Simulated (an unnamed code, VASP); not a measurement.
# TeWS (2H-WSTe monolayer) in two plane-wave programs, part 2 of 2

Aim: how closely do two programs agree when they are given the same cell, functional and k mesh? Of the first pair: The structure shown is the start of the unnamed-code relaxation below; VASP solves that cell, so the two are compared at the walk's first step.

VASP 6.6.1 and the unnamed code.

So far: Set-up; the unnamed code: relaxation, PBE with D3(BJ); VASP: single point, PBE with D3(BJ), start cell, pair 1.

## 3. VASP: single point, PBE with D3(BJ), start cell, pair 1 (continued)

Level of this step: PBE with D3(BJ), no spin polarisation; plane waves and PAW (Te, W, S) (VASP).

Numbers of over 12 decimals in the logs are rounded to 6 here.

From OUTCAR (step 3):

```text
ion  position               nearest neighbor table
   1  0.333  0.667  0.452-   2 2.86   2 2.86   2 2.86
   2  0.000  0.000  0.506-   3 2.53   3 2.53   3 2.53   1 2.86   1 2.86   1 2.86
   3  0.333  0.667  0.548-   2 2.53   2 2.53   2 2.53

  LATTYP: Found a hexagonal cell.
 ALAT       =     3.3650000000
 C/A-ratio  =    11.4156463596

 Subroutine GETGRP returns: Found  6 space group operations
 (whereof  6 operations were pure point group operations)

The static configuration has the point symmetry C_3v.

 Found     19 irreducible k-points:

   k-points           NKPTS =     19   k-points in BZ     NKDIM =     19   number of bands    NBANDS=     15

   dimension x,y,z NGX =    28 NGY =   28 NGZ =  288
   dimension x,y,z NGXF=    56 NGYF=   56 NGZF=  576

   ENCUT  =  520.0 eV  38.22 Ry    6.18 a.u.   6.26  6.26 71.42*2*pi/ulx,y,z

   NELECT =      18.0000    total number of electrons

 k-points in reciprocal lattice and weights: Automatic mesh
   0.00000000  0.00000000  0.00000000       0.007
   0.08333333  0.00000000  0.00000000       0.042
   0.16666667  0.00000000  0.00000000       0.042
   0.25000000  0.00000000  0.00000000       0.042
   0.33333333  0.00000000  0.00000000       0.042
   0.41666667  0.00000000  0.00000000       0.042
   0.50000000  0.00000000  0.00000000       0.021
   0.08333333  0.08333333  0.00000000       0.042
   0.16666667  0.08333333  0.00000000       0.083
[...]
0.33333333  0.25000000  0.00000000       0.083
   0.33333333  0.33333333  0.00000000       0.014

 dipolmoment           0.000000      0.000000      0.081199 electrons x Angstroem

 average (electrostatic) potential at core
       1 -97.4545       2 -49.0067       3 -94.4637

 E-fermi :  -2.5858

 k-point     1 :       0.0000    0.0000    0.0000
  band No.  band energies     occupation
    ...
      5      -5.1557      2.00000
      6      -5.1557      2.00000
      7      -3.3913      2.00000
      8      -3.3913      2.00000
      9      -3.3016      2.00000
     10      -0.5100      0.00000
     11      -0.5100      0.00000
     12       0.3688      0.00000
     13       0.4851      0.00000
     14       0.4851      0.00000
    ...

 k-point     2 :       0.0833    0.0000    0.0000
  band No.  band energies     occupation
    ...
      5      -5.2852      2.00000
      6      -5.1274      2.00000
      7      -3.6679      2.00000
      8      -3.4712      2.00000
      9      -3.2615      2.00000
     10      -0.6583      0.00000
     11      -0.4756      0.00000
     12      -0.1848      0.00000
     13       0.3869      0.00000
     14       0.5889      0.00000
    ...

 k-point     3 :       0.1667    0.0000    0.0000
  band No.  band energies     occupation
    ...
      5      -5.5159      2.00000
      6      -5.1073      2.00000
      7      -4.3028      2.00000
      8      -3.5799      2.00000
      9      -3.4201      2.00000
     10      -1.3154      0.00000
     11      -0.5727      0.00000
     12      -0.5688      0.00000
     13       0.3321      0.00000
     14       0.9507      0.00000
    ...

 Edisp (eV)   -0.99403

  Total      -3.88624    -3.88624    -8.26446     0.00000    -0.00000    -0.00000
  in kB     -16.52928   -16.52927   -35.15109     0.00000    -0.00000    -0.00000
  external pressure =      -22.74 kB  Pullay stress =        0.00 kB

  energy-cutoff  :      520.00
  volume of cell :      376.69
      direct lattice vectors                 reciprocal lattice vectors
     3.365000000  0.000000000  0.000000000     0.297176820  0.171575146  0.000000000
    -1.682500000  2.914175000  0.000000000     0.000000000  0.343150291  0.000000000
     0.000000000  0.000000000 38.413650000     0.000000000  0.000000000  0.026032413

 POSITION                                       TOTAL-FORCE (eV/Angst)
 -----------------------------------------------------------------------------------
      0.00000      1.94278     17.35000        -0.000000     -0.000000      2.233474
      0.00000      0.00000     19.44613        -0.000000      0.000000     -0.028610
      0.00000      1.94278     21.06365         0.000000     -0.000000     -2.204864
 -----------------------------------------------------------------------------------
    total drift:                               -0.000000     -0.000570     -0.000002

  FREE ENERGIE OF THE ION-ELECTRON SYSTEM (eV)
  ---------------------------------------------------
  free  energy   TOTEN  =       -21.9918049944 eV

  energy  without entropy=      -21.9918035118  energy(sigma->0) =      -21.99180425

 vacuum level on the upper side and lower side of the slab         2.723         1.224

 total charge
# of ion       s       p       d       tot
------------------------------------------
    1        1.388   1.940   0.059   3.387
    2        0.480   0.499   3.946   4.925
    3        1.359   2.280   0.000   3.638
--------------------------------------------------
tot          3.227   4.718   4.005  11.951

[... 3 further parts left out ...]
```

## 4. Side by side

Known differences besides the potentials themselves: the unnamed code cuts the interaction across the vacuum, VASP repeats the sheet with a dipole correction (LDIPOL); the data sets hold 36 valence electrons in the unnamed code (on its default PAW (the set named soft_2) files) and 18 in VASP; the cutoff is 420 eV in the unnamed code and 520 eV in VASP. Total energies have different zeros and are not compared.

Forces (eV/Å; atoms numbered as in POSCAR):

```csv
atom,"unnamed code x, y, z","VASP x, y, z"
Te1,"0.000, 0.000, 2.163","0.000, 0.000, 2.233"
W2,"0.000, 0.000, -0.048","0.000, 0.000, -0.029"
S3,"0.000, 0.000, -2.115","0.000, 0.000, -2.205"
```

The forces differ by 38 meV/Å r.m.s., which is 3.7 % of the r.m.s. force of 1.046 eV/Å (both taken over all components). Where the cell holds vacuum, a pressure given here is an average over it and none of the material.

## 5. Further runs

Further runs change the set-up of one program: the unnamed code's method, potentials or start, or VASP's data sets, cutoff or form of LDA. The table gives that difference for each run.

| run | r.m.s. force difference (meV/Å) |
| --- | --- |
| as above | 38 |
| VASP with the data sets Te_sv_GW, W and S | 39 |

## 6. The unnamed code: relaxation, PBE with D3(BJ)

This run makes the geometry at which the two programs are then compared.

The structure compared here is the end of the unnamed-code relaxation.

This is the run of step 2 again, met here at its other cell.

## 7. VASP: single point, PBE with D3(BJ), relaxed cell, pair 2

The same cell, functional, mesh and smearing now go to VASP, with its own data sets.

File INCAR:

```
SYSTEM = TeWS
PREC = Accurate
ENCUT = 520
EDIFF = 1E-06
NELM = 120
ISMEAR = -1
SIGMA = 0.05
LREAL = .FALSE.
ALGO = Normal
GGA = PE
IVDW = 12
NBANDS = 15
LASPH = .TRUE.
LORBIT = 11
LWAVE = .FALSE.
LCHARG = .FALSE.
ISIF = 2
LDIPOL = .TRUE.
IDIPOL = 3
DIPOL = 0.5 0.5 0.502
LVHAR = .TRUE.
GGA_COMPAT = .FALSE.
EFERMI = MIDGAP
NELMDL = -8
```

File POSCAR:

```
TeWS
1.0
    3.3296477782      0.0000000000      0.0000000000
   -1.6648238891      2.8835595616      0.0000000000
    0.0000000000      0.0000000000     38.4136501903
Te W S
1 1 1
Direct
    0.3333333333      0.6666666667      0.4558681038
    1.0000000000      0.0000000000      0.5058158159
    0.3333333333      0.6666666667      0.5445457314
```

File KPOINTS:

```
Automatic mesh
0
Gamma
12 12 1
0 0 0
```

Potentials, in the order of the species: Te, W and S (PBE family, release 64).

Command:

```sh
mpirun -np 1 vasp_std
```

What it wrote:

```text
[... set-up lines as in an earlier step ...]
 entering main loop
       N       E                     dE             d eps       ncg     rms          rms(c)
DAV:   1     0.133309292934E+03    0.13331E+03   -0.52189E+03   578   0.807E+02
DAV:   2    -0.421360341196E+01   -0.13752E+03   -0.12444E+03  1033   0.136E+02
DAV:   3    -0.220381269206E+02   -0.17825E+02   -0.17647E+02   815   0.663E+01
DAV:   4    -0.225188308266E+02   -0.48070E+00   -0.47685E+00   798   0.140E+01
[...]
DAV:  26    -0.213665259801E+02   -0.23842E-05   -0.49252E-08   495   0.745E-04    0.738E-04
DAV:  27    -0.213665276873E+02   -0.17072E-05   -0.35767E-08   481   0.728E-04    0.371E-04
DAV:  28    -0.213665281319E+02   -0.44456E-06   -0.74734E-09   495   0.361E-04
   1 F= -.22418943E+02 E0= -.22418943E+02  d E =-.196478E-06
```

Hardware: 1 MPI rank of Intel Xeon Platinum 8488C (Sapphire Rapids), shared host.

OUTCAR, selected parts (step 7):

```text
 Edisp (eV)   -1.05241

  Total      -0.23084    -0.23084    -0.25147     0.00000     0.00000     0.00000
  in kB      -1.00279    -1.00279    -1.09240     0.00000     0.00000     0.00000
  external pressure =       -1.03 kB  Pullay stress =        0.00 kB

 POSITION                                       TOTAL-FORCE (eV/Angst)
 -----------------------------------------------------------------------------------
     -0.00000      1.92237     17.51156         0.000000      0.000000      0.073261
      0.00000      0.00000     19.43023        -0.000000     -0.000000     -0.010820
     -0.00000      1.92237     20.91799        -0.000000     -0.000000     -0.062441
 -----------------------------------------------------------------------------------
    total drift:                                0.000000     -0.000000      0.000274

  FREE ENERGIE OF THE ION-ELECTRON SYSTEM (eV)
  ---------------------------------------------------
  free  energy   TOTEN  =       -22.4189426212 eV

  energy  without entropy=      -22.4189424247  energy(sigma->0) =      -22.41894252

[... 1 part as in an earlier step ...]

[... 2 further parts left out ...]
[key lines of the parts left out:]
E-fermi :  -2.3599
```

## 8. Side by side

What differs besides the data sets and the points named for the pairs above, as far as they apply: the data sets hold 36 valence electrons in the unnamed code (on its default PAW (the set named soft_2) files) and 18 in VASP. Total energies have different zeros and are not compared.

Compared:

```csv
quantity,unnamed code,VASP,difference
gap on the k mesh (eV),1.367,1.369,-0.001
```

Forces (eV/Å; atoms numbered as in POSCAR):

| atom | unnamed code x, y, z | VASP x, y, z |
| --- | --- | --- |
| Te1 | 0.000, 0.000, 0.000 | 0.000, 0.000, 0.073 |
| W2 | 0.000, 0.000, 0.000 | 0.000, 0.000, -0.011 |
| S3 | 0.000, 0.000, 0.000 | 0.000, 0.000, -0.062 |

The forces differ by 32 meV/Å r.m.s., where the r.m.s. force is 0.000 eV/Å in the unnamed code and 0.032 eV/Å in VASP: the atoms lie near their places of rest in the unnamed code, so a percentage would say little (all taken over all components). A gap on the mesh is an upper bound, since the band edges may lie between its points; neither run holds spin-orbit coupling, which can move the band edges of a compound of W. Where the cell holds vacuum, a pressure given here is an average over it and none of the material.

## 9. What came out

```
r.m.s. force difference (single point, PBE with D3(BJ), start cell, pair 1)   : 3.7 % of the r.m.s. force
r.m.s. force difference (single point, PBE with D3(BJ), relaxed cell, pair 2) : 32 meV/Å
```

The r.m.s. force difference is 32 meV/Å (single point, PBE with D3(BJ), relaxed cell, pair 2), beyond the 12 meV/Å picked in this series as the mark of a large difference. The data sets hold unlike numbers of valence electrons (36 in the unnamed code and 18 in VASP), so part of the differences may come from the potentials. For single point, PBE with D3(BJ), start cell, pair 1, no further run moves any of the tabulated differences by more than a quarter of its size. What causes the difference of the single point, PBE with D3(BJ), relaxed cell, pair 2 pair stays open here. Such differences can come from data sets, numerical settings and the points named under the comparisons, not from the functional's error against experiment.

[Lines on the potential files, build, host, timing and source positions are cut from VASP's logs without a mark.]

[Logs are printed without paths, hosts, clocks, repeated set-up lines and the standing remarks that a program may print on its own settings, such as how far it seeks lower states.]

[Hosts, paths, dates, database ids (printed as entryN), source tags and the programs' standing remarks are cut or masked in the printed files.]

[VASP runs that did not converge can be left out without a line of their own.]
